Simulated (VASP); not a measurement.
A convergence study with VASP on C (graphite): one setting is varied, all else stays as given below, so the limit is that of these other settings. The cell's lengths are 1 % over those of the tabulated start and one atom is moved, so it is off equilibrium.

```
CELL_PARAMETERS angstrom
      1.24230    -2.15173     0.00000
      1.24230     2.15173     0.00000
      0.00000     0.00000     6.77710
ATOMIC_POSITIONS crystal
  C  0.00000 0.00000 0.25000
  C  0.00000 0.00000 0.75000
  C  0.33333 0.66667 0.25000
  C  0.69106 0.35772 0.75000
```

The numbers are results of LDA (Ceperley-Alder, Perdew-Zunger), VASP's LDA PAW potentials (set 64) (plane waves; VASP 6.6.1), not measurements. The tightest run used: 1000 eV cut-off, 16×16×5 Γ-centred mesh, first-order Methfessel-Paxton smearing of 0.10 eV, potentials C.

| setting | E (eV/atom) | pressure (GPa) | largest force (eV/Å) | plane waves |
|---|---|---|---|---|
| ENCUT = 250 | -10.1134 | -46.81 | 3.009 | 342 |
| ENCUT = 350 | -10.0995 | -17.54 | 3.104 | 551 |
| ENCUT = 450 | -10.0758 | -11.71 | 3.049 | 821 |

**Question.** These are the cheaper rows. Estimate the results at ENCUT = 1000, and how far the last row shown lies from them.

**Answer.** 
```json
[
 {"quantity": "E (eV/atom)", "tightest run": "-10.0841", "last row shown is off by": "0.0083"},
 {"quantity": "pressure (GPa)", "tightest run": "-11.68", "last row shown is off by": "-0.03"},
 {"quantity": "largest force (eV/Å)", "tightest run": "3.048", "last row shown is off by": "0.001"}
]
```

The compound is C in the graphite structure. The cell was not relaxed at this level.
